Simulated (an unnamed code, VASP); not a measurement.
# Si7C: VASP beside the unnamed code, part 2 of 2

Aim: how closely do two programs agree when they are given the same cell, functional and k mesh? The cell is generated by rule, not measured, and may not be a known phase. The cell is taken from a series of runs on this material, whose earlier steps may have relaxed, scaled, displaced or heated it; both programs get it as it stands.

VASP 6.6.1 and the unnamed code.

So far: The structure; the unnamed code: relaxation of cell and atoms, PBEsol.

### 3. VASP: relaxation of cell and atoms, PBEsol

Level of this step: PBEsol; plane waves and PAW (C, Si); invented cell (VASP).

The same cell, functional, mesh and smearing now go to VASP, with its own data sets.

Lines of VASP's logs that name or quote its potential files are left out.

The input, INCAR:

```
SYSTEM = Si7C
PREC = Accurate
ENCUT = 600
EDIFF = 1E-07
NELM = 120
ISMEAR = 0
SIGMA = 0.02
LREAL = .FALSE.
ALGO = Normal
GGA = PS
NBANDS = 24
LORBIT = 11
LWAVE = .FALSE.
LCHARG = .FALSE.
ISIF = 3
IBRION = 2
NSW = 80
EDIFFG = -0.005
LASPH = .TRUE.
GGA_COMPAT = .FALSE.
NELMIN = 4
KPAR = 2
```

The input, POSCAR:

```
Si7C
1.0
    5.1591350000      0.0000000000      0.0000000000
    0.0000000000      5.1591350000      0.0000000000
    0.0000000000      0.0000000000      5.1591350000
C Si
1 7
Direct
    0.0000000000      0.0000000000      0.0000000000
    0.4999999031      0.4999999031      0.0000000000
    0.4999999031      0.0000000000      0.4999999031
    0.0000000000      0.4999999031      0.4999999031
    0.2238696991      0.2238696991      0.2238696991
    0.7761303009      0.7761303009      0.2238696991
    0.7761303009      0.2238696991      0.7761303009
    0.2238696991      0.7761303009      0.7761303009
```

The input, KPOINTS:

```
Automatic mesh
0
Gamma
6 6 6
0 0 0
```

PAW data sets: C and Si (PBE family, release 64).

Launch:

```
> mpirun -np 2 vasp_std
```

Numbers of over 12 decimals in the logs are rounded to 6 here.

Log:

```text
[banner, memory and clock lines left out]
running    2 mpi-ranks, on    1 nodes
 distrk:  each k-point on    1 cores,    2 groups
 distr:  one band on    1 cores,    1 groups

 POSCAR found type information on POSCAR C Si
 POSCAR found :  2 types and       8 ions
|                                                                             |
|               ----> ADVICE to this user running VASP <----                  |
|                                                                             |
|     You enforced a specific xc type in the INCAR file but a different       |
|     [... a line on the potential file left out ...]
|     I HOPE YOU KNOW WHAT YOU ARE DOING!                                     |
|                                                                             |

 LDA part: xc-table for (Slater+PW92), standard interpolation
 POSCAR, INCAR and KPOINTS ok, starting setup
 FFT: planning ... GRIDC
 FFT: planning ... GRID_SOFT
 FFT: planning ... GRID
 WAVECAR not read
 entering main loop
       N       E                     dE             d eps       ncg     rms          rms(c)
DAV:   1     0.764652152991E+02    0.76465E+02   -0.13841E+04   960   0.127E+03
DAV:   2    -0.432582434772E+02   -0.11972E+03   -0.10981E+03  1240   0.167E+02
DAV:   3    -0.502381254780E+02   -0.69799E+01   -0.68465E+01  1256   0.387E+01
DAV:   4    -0.504012495915E+02   -0.16312E+00   -0.16286E+00  1208   0.702E+00
DAV:   5    -0.504051741571E+02   -0.39246E-02   -0.39223E-02  1288   0.102E+00    0.113E+01
DAV:   6    -0.487666651533E+02    0.16385E+01   -0.33583E+00  1256   0.945E+00    0.648E+00
DAV:   7    -0.485608254683E+02    0.20584E+00   -0.11488E+00  1128   0.539E+00    0.281E+00
DAV:   8    -0.485139768216E+02    0.46849E-01   -0.17038E-01  1312   0.213E+00    0.560E-01
DAV:   9    -0.485110451337E+02    0.29317E-02   -0.30605E-02  1264   0.107E+00    0.185E-01
DAV:  10    -0.485116327476E+02   -0.58761E-03   -0.51438E-03  1208   0.337E-01    0.103E-01
DAV:  11    -0.485116780547E+02   -0.45307E-04   -0.54381E-04  1384   0.132E-01    0.355E-02
DAV:  12    -0.485116592942E+02    0.18761E-04   -0.18373E-04  1312   0.765E-02    0.141E-02
DAV:  13    -0.485116629330E+02   -0.36388E-05   -0.31771E-05  1168   0.291E-02    0.766E-03
DAV:  14    -0.485116618428E+02    0.10902E-05   -0.44064E-06  1200   0.101E-02    0.360E-03
DAV:  15    -0.485116619051E+02   -0.62324E-07   -0.53184E-07  1168   0.417E-03
   1 F= -.48511662E+02 E0= -.48511590E+02  d E =-.485117E+02
 curvature:   0.00 expect dE= 0.000E+00 dE for cont linesearch  0.000E+00
 trial: gam= 0.00000 g(F)=  0.232E-05 g(S)=  0.258E-03 ort = 0.000E+00 (trialstep = 0.100E+01)
 search vector abs. value=  0.260E-03
 bond charge predicted
       N       E                     dE             d eps       ncg     rms          rms(c)
DAV:   1    -0.485118128015E+02   -0.15096E-03   -0.35871E-03  1096   0.297E-01    0.648E-02
DAV:   2    -0.485117315154E+02    0.81286E-04   -0.13383E-04  1192   0.617E-02    0.361E-02
DAV:   3    -0.485116990556E+02    0.32460E-04   -0.78441E-05  1088   0.401E-02    0.781E-03
DAV:   4    -0.485116960151E+02    0.30405E-05   -0.67886E-06  1368   0.156E-02    0.370E-03
DAV:   5    -0.485116948658E+02    0.11493E-05   -0.23004E-06  1160   0.850E-03    0.445E-03
DAV:   6    -0.485116947345E+02    0.13128E-06   -0.37225E-07  1056   0.290E-03    0.418E-03
DAV:   7    -0.485116943234E+02    0.41110E-06   -0.30496E-07  1072   0.296E-03    0.792E-04
DAV:   8    -0.485116942292E+02    0.94181E-07   -0.60331E-08   616   0.142E-03
   2 F= -.48511694E+02 E0= -.48511623E+02  d E =-.323241E-04
 trial-energy change:   -0.000032  1 .order   -0.000039   -0.000260    0.000181
 step:   0.5656(harm=  0.5892)  dis= 0.00005  next Energy=   -48.511734 (dE=-0.723E-04)
 bond charge predicted
       N       E                     dE             d eps       ncg     rms          rms(c)
DAV:   1    -0.485117521502E+02   -0.57827E-04   -0.67861E-04  1088   0.129E-01    0.281E-02
DAV:   2    -0.485117383739E+02    0.13776E-04   -0.25028E-05  1192   0.265E-02    0.157E-02
DAV:   3    -0.485117340307E+02    0.43432E-05   -0.14546E-05  1088   0.172E-02    0.340E-03
DAV:   4    -0.485117340238E+02    0.68676E-08   -0.11939E-06  1352   0.657E-03    0.161E-03
DAV:   5    -0.485117342532E+02   -0.22934E-06   -0.40035E-07  1080   0.352E-03    0.194E-03
DAV:   6    -0.485117343291E+02   -0.75879E-07   -0.51568E-08   576   0.117E-03
   3 F= -.48511734E+02 E0= -.48511663E+02  d E =-.724239E-04
 curvature:  -0.29 expect dE=-0.112E-05 dE for cont linesearch -0.109E-06
 trial: gam=-0.02311 g(F)=  0.362E-05 g(S)=  0.186E-06 ort = 0.982E-05 (trialstep = 0.913E+00)
 search vector abs. value=  0.350E-05
 reached required accuracy - stopping structural energy minimisation
```

From OUTCAR (step 3):

```text
ion  position               nearest neighbor table
   1  0.000  0.000  0.000-   5 2.00   6 2.00   7 2.00   8 2.00
   2  0.500  0.500  0.000-   5 2.32   7 2.32   8 2.32   6 2.32
   3  0.500  0.000  0.500-   5 2.32   6 2.32   8 2.32   7 2.32
   4  0.000  0.500  0.500-   5 2.32   6 2.32   7 2.32   8 2.32
   5  0.224  0.224  0.224-   1 2.00   2 2.32   3 2.32   4 2.32
   6  0.776  0.776  0.224-   1 2.00   3 2.32   4 2.32   2 2.32
   7  0.776  0.224  0.776-   1 2.00   2 2.32   4 2.32   3 2.32
   8  0.224  0.776  0.776-   1 2.00   2 2.32   3 2.32   4 2.32

  LATTYP: Found a simple cubic cell.
 ALAT       =     5.1591350000

 Subroutine GETGRP returns: Found 24 space group operations
 (whereof 24 operations were pure point group operations)

The static configuration has the point symmetry T_d .

 Found     20 irreducible k-points:

   k-points           NKPTS =     20   k-points in BZ     NKDIM =     20   number of bands    NBANDS=     24

   dimension x,y,z NGX =    42 NGY =   42 NGZ =   42
   dimension x,y,z NGXF=    84 NGYF=   84 NGZF=   84

   ENCUT  =  600.0 eV  44.10 Ry    6.64 a.u.  10.30 10.30 10.30*2*pi/ulx,y,z

   NELECT =      32.0000    total number of electrons

 k-points in reciprocal lattice and weights: Automatic mesh
   0.00000000  0.00000000  0.00000000       0.005
   0.16666667  0.00000000  0.00000000       0.028
   0.33333333  0.00000000  0.00000000       0.028
   0.50000000  0.00000000  0.00000000       0.014
   0.16666667  0.16666667  0.00000000       0.056
   0.33333333  0.16666667  0.00000000       0.111
   0.50000000  0.16666667  0.00000000       0.056
   0.33333333  0.33333333  0.00000000       0.056
   0.50000000  0.33333333  0.00000000       0.056
[...]
0.50000000  0.50000000  0.33333333       0.028
   0.50000000  0.50000000  0.50000000       0.005

 average (electrostatic) potential at core
       1 -48.7789       2 -81.9741       3 -81.9741       4 -81.9741       5 -82.4831
       6 -82.4831       7 -82.4831       8 -82.4831

 E-fermi :   6.7953

 k-point     1 :       0.0000    0.0000    0.0000
  band No.  band energies     occupation
    ...
     13       3.7486      2.00000
     14       6.6751      2.00000
     15       6.8014      0.66683
     16       6.8014      0.66683
     17       6.8014      0.66633
     18       6.8863      0.00000
     19       6.8863      0.00000
     20       7.3759      0.00000
     21       7.3759      0.00000
     22       7.3759      0.00000
    ...

 k-point     2 :       0.1667    0.0000    0.0000
  band No.  band energies     occupation
    ...
     12       3.6919      2.00000
     13       3.6919      2.00000
     14       6.0600      2.00000
     15       6.3637      2.00000
     16       6.3637      2.00000
     17       6.8818      0.00000
     18       7.2946      0.00000
     19       7.6933      0.00000
     20       7.7725      0.00000
     21       8.0186      0.00000
    ...

 k-point     3 :       0.3333    0.0000    0.0000
  band No.  band energies     occupation
    ...
     12       3.8142      2.00000
     13       3.8142      2.00000
     14       4.7699      2.00000
     15       5.6580      2.00000
     16       5.6580      2.00000
     17       7.1501      0.00000
     18       7.9482      0.00000
     19       8.6933      0.00000
     20       9.0377      0.00000
     21       9.3975      0.00000
    ...

  Total        0.0032050      0.0032050      0.0032050      0.0000000      0.0000000      0.0000000
  in kB        0.0373485      0.0373485      0.0373485      0.0000000      0.0000000      0.0000000
  external PRESSURE =       0.0373485 kB  Pullay stress =       0.0000000 kB

  energy-cutoff  :      600.00
  volume of cell :      137.49
      direct lattice vectors                 reciprocal lattice vectors
     5.161235826  0.000000000  0.000000000     0.193752046  0.000000000 -0.000000000
    -0.000000000  5.161235826  0.000000000    -0.000000000  0.193752046  0.000000000
     0.000000000 -0.000000000  5.161235826    -0.000000000 -0.000000000  0.193752046

 POSITION                                       TOTAL-FORCE (eV/Angst)
 -----------------------------------------------------------------------------------
      0.00000      0.00000      0.00000        -0.000000     -0.000000     -0.000000
      2.58062      2.58062      0.00000        -0.000000      0.000000     -0.000000
      2.58062     -0.00000      2.58062         0.000000      0.000000     -0.000000
      0.00000      2.58062      2.58062         0.000000     -0.000000     -0.000000
      1.15550      1.15550      1.15550         0.002502      0.002502      0.002502
      4.00574      4.00574      1.15550        -0.002502     -0.002502      0.002502
      4.00574      1.15550      4.00574        -0.002502      0.002502     -0.002502
      1.15550      4.00574      4.00574         0.002502     -0.002502     -0.002502
 -----------------------------------------------------------------------------------
    total drift:                                0.000026      0.000026      0.000026

  FREE ENERGIE OF THE ION-ELECTRON SYSTEM (eV)
  ---------------------------------------------------
  free  energy   TOTEN  =       -48.5117343291 eV

  energy  without entropy=      -48.5115914936  energy(sigma->0) =      -48.51166291

 reached required accuracy - stopping structural energy minimisation

 total charge
# of ion       s       p       d       tot
------------------------------------------
    1        0.831   1.496   0.000   2.327
    2        0.753   0.981   0.000   1.734
    3        0.753   0.981   0.000   1.734
    4        0.753   0.981   0.000   1.734
    5        0.738   0.932   0.000   1.670
    6        0.738   0.932   0.000   1.670
    7        0.738   0.932   0.000   1.670
    8        0.738   0.932   0.000   1.670
--------------------------------------------------
tot          6.042   8.166   0.000  14.208

[... 3 further parts left out ...]
```

The PAW data sets were made with PBE, which is usual practice but a small mismatch for other functionals. The run keeps the 24 symmetry operations of its start, so it cannot find a distortion of lower symmetry.

### 4. Side by side

Known differences besides the potentials themselves: the cutoff is 420 eV in the unnamed code and 600 eV in VASP; the unnamed code makes its cores anew for this functional, VASP keeps those of its PBE data sets; the unnamed code adds a Pulay correction to the stress that steers its cell, VASP none. Total energies have different zeros and are not compared.

Both answers:

```tsv
quantity	unnamed code	VASP	difference
volume (Å³)	137.32	137.49	-0.12 %
edge a after relaxation, in the typed setting (Å)	5.159	5.161	-0.04 %
```

### 5. Outcome

```json
{"difference in volume (relaxation of cell and atoms, PBEsol)": "-0.12 %"}
```

The difference in volume is -0.12 % (relaxation of cell and atoms, PBEsol), within the 1.2 % picked in this series as the mark of a large difference, as far as the stopping tolerances let one tell. How closely two codes agree says nothing of how well the functional describes the real material.

[Lines on the potential files, build, host, timing and source positions are cut from VASP's logs without a mark.]

[Logs are printed without paths, hosts, clocks, repeated set-up lines and the standing remarks that a program may print on its own settings, such as how far it seeks lower states.]

[Hosts, paths, dates, database ids (printed as entryN), source tags and the programs' standing remarks are cut or masked in the printed files.]

[VASP runs that did not converge can be left out without a line of their own.]
